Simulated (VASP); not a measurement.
Given:

```
C63Ge
1.0
    7.14656     0.00000     0.00000
    0.00000     7.14656     0.00000
    0.00000     0.00000     7.14656
C Ge
63 1
Cartesian
  3.57328   0.00000   0.00000
  4.46660   0.89332   0.89332
  5.35992   1.78664   0.00000
  6.25324   2.67996   0.89332
  5.35992   0.00000   1.78664
  6.25324   0.89332   2.67996
  0.00000   0.00000   0.00000
  0.89332   0.89332   0.89332
  1.78664   1.78664   0.00000
  2.70732   2.68485   0.85909
  3.57328   3.57328   0.00000
  4.48829   4.41810   0.89464
  5.35992   5.35992   0.00000
  6.25324   6.25324   0.89332
  1.78664   0.00000   1.78664
  2.71406   0.90389   2.67548
  3.59355   1.83590   1.80033
  4.41834   2.64385   2.69452
  5.31030   3.53043   1.79348
  6.27020   4.50140   2.65541
  3.57328   0.00000   3.57328
  4.51615   0.85326   4.49632
  5.31732   1.76481   3.53178
  6.29424   2.70224   4.49511
  5.35992   0.00000   5.35992
  6.25324   0.89332   6.25324
  0.00000   3.57328   0.00000
  0.89332   4.46660   0.89332
  1.78664   5.35992   0.00000
  2.67996   6.25324   0.89332
  0.00000   1.78664   1.78664
  0.90006   2.68103   2.68063
  1.78257   3.57766   1.79431
  2.63341   4.43638   2.65620
  3.58818   5.40778   1.80832
  4.48566   6.25098   2.69383
  0.00000   0.00000   3.57328
  0.89332   0.89332   4.46660
  1.73881   1.74771   3.54776
  2.71548   2.63093   4.42899
  4.49521   4.43674   4.46081
  5.39240   5.35529   3.58383
  6.25324   6.25324   4.46660
  1.78664   0.00000   5.35992
  2.67996   0.89332   6.25324
  3.61357   1.78860   5.40369
  4.46517   2.64818   6.22060
  5.34046   3.54708   5.35003
  6.25324   4.46660   6.25324
  0.00000   5.35992   1.78664
  0.89332   6.25324   2.67996
  0.00000   3.57328   3.57328
  0.84495   4.50858   4.44107
  1.75842   5.34738   3.56667
  2.64868   6.23643   4.49290
  0.00000   1.78664   5.35992
  0.89332   2.67996   6.25324
  1.74140   3.55255   5.31455
  2.72142   4.47012   6.25535
  3.61095   5.40074   5.35514
  4.46660   6.25324   6.25324
  0.00000   5.35992   5.35992
  0.89332   6.25324   6.25324
  3.55232   3.57727   3.53463
```
Cell charge -1.

All values below come from PBE GGA, VASP's PBE PAW potentials (set 64) (plane waves; VASP). Run with PREC = Normal, LREAL = Auto, ISYM = 0, NELECT = 257.0, EDIFF = 1E-5, 400 eV cut-off, 1×1×1 Γ-centred mesh, Gaussian smearing of 0.050 eV, potentials C Ge. Starting moments (MAGMOM): 64*0.0156. The cell's moment is fixed (NUPDOWN = 1).

At this cut-off the stress carries a Pulay error, which pulls relaxed volumes low. The cell is charged, with a uniform compensating background. The supercell is sampled at Γ alone, which is coarse: total energies, pressure and levels can be off, energies of defects by several tenths of an eV.

### Question
The ions are relaxed. Which structure does the run end with?

### Answer

```
C63Ge
1.0
    7.14656     0.00000     0.00000
    0.00000     7.14656     0.00000
    0.00000     0.00000     7.14656
C Ge
63 1
Direct
  0.50008   0.99960   0.99973
  0.62395   0.12129   0.12224
  0.75130   0.24944   0.99806
  0.87830   0.37461   0.12143
  0.74997   0.99909   0.24983
  0.87755   0.12128   0.37583
  0.00010   0.99955   0.99966
  0.12459   0.12591   0.12424
  0.24885   0.24950   0.00136
  0.37443   0.37488   0.12400
  0.50008   0.49955   0.99971
  0.62569   0.62434   0.12398
  0.75129   0.74973   0.00134
  0.87556   0.87326   0.12423
  0.25013   0.00011   0.24979
  0.37525   0.12332   0.37492
  0.50380   0.24333   0.24435
  0.64441   0.35435   0.35537
  0.75558   0.49715   0.24417
  0.87582   0.62439   0.37404
  0.50008   0.99953   0.49974
  0.62488   0.12332   0.62453
  0.75541   0.24332   0.49602
  0.87580   0.37483   0.62533
  0.75001   0.00008   0.74963
  0.87556   0.12586   0.87515
  0.00009   0.49962   0.99964
  0.12185   0.62461   0.12142
  0.24888   0.74973   0.99802
  0.37618   0.87792   0.12219
  0.00172   0.24944   0.24845
  0.12435   0.37484   0.37402
  0.24453   0.50209   0.24415
  0.35567   0.64489   0.35535
  0.49629   0.75587   0.24434
  0.62489   0.87580   0.37493
  0.00006   0.99961   0.49971
  0.12259   0.12125   0.62357
  0.24473   0.24330   0.50339
  0.35576   0.35431   0.64400
  0.64440   0.64487   0.64401
  0.75547   0.75589   0.50342
  0.87760   0.87793   0.62359
  0.25019   0.99909   0.74960
  0.37622   0.12127   0.87723
  0.49635   0.24329   0.75508
  0.62570   0.37485   0.87543
  0.75556   0.50208   0.75520
  0.87830   0.62461   0.87790
  0.99840   0.74979   0.24844
  0.12254   0.87797   0.37580
  0.00009   0.49960   0.49965
  0.12435   0.62437   0.62530
  0.24465   0.75592   0.49597
  0.37525   0.87580   0.62453
  0.99843   0.24941   0.75092
  0.12187   0.37460   0.87790
  0.24460   0.49712   0.75518
  0.37447   0.62431   0.87544
  0.50383   0.75586   0.75509
  0.62396   0.87791   0.87724
  0.00175   0.74977   0.75089
  0.12463   0.87326   0.87512
  0.50002   0.49968   0.49970
```
Cell charge -1. The cell ends with 1.00 μB, on the first 30 sites 0.00 0.01 0.01 0.01 0.01 0.01 0.00 0.01 0.01 0.01 0.00 0.01 0.01 0.01 0.01 0.01 0.01 0.00 0.00 0.01 0.01 0.01 0.01 0.01 0.01 0.01 0.01 0.01 0.01 0.01 μB.

### Question
How much energy does the relaxation gain?

### Answer
The energy (σ→0) changes by -158.0 meV/atom, in 19 ionic steps.

| step | E(σ→0) (eV) | max force (eV/Å) | pressure (GPa) | volume (Å³) |
|---|---|---|---|---|
| 1 | -540.1640 | 21.372 | 27.78 | 365.00 |
| 2 | -522.0220 | 14.184 | 28.65 | 365.00 |
| 3 | -548.5693 | 5.619 | 19.72 | 365.00 |
| 4 | -548.9160 | 3.745 | 19.97 | 365.00 |
| 5 | -548.9601 | 3.323 | 20.17 | 365.00 |
| 6 | -548.4370 | 5.643 | 21.16 | 365.00 |
| 7 | -550.0618 | 1.516 | 19.84 | 365.00 |
| 8 | -550.0897 | 2.892 | 19.99 | 365.00 |
| 9 | -550.2268 | 0.693 | 19.83 | 365.00 |
| 10 | -550.2543 | 0.620 | 19.73 | 365.00 |
| 11 | -550.2627 | 0.237 | 19.75 | 365.00 |
| 12 | -550.2726 | 0.135 | 19.79 | 365.00 |
| 13 | -550.2726 | 0.129 | 19.79 | 365.00 |
| 14 | -550.2761 | 0.093 | 19.78 | 365.00 |
| 15 | -550.2761 | 0.079 | 19.78 | 365.00 |
| 16 | -550.2772 | 0.045 | 19.78 | 365.00 |
| 17 | -550.2772 | 0.040 | 19.78 | 365.00 |
| 18 | -550.2774 | 0.030 | 19.78 | 365.00 |
| 19 | -550.2774 | 0.020 | 19.78 | 365.00 |

The cell is a supercell with a defect, built from C (diamond): Ge_C, charge -1.
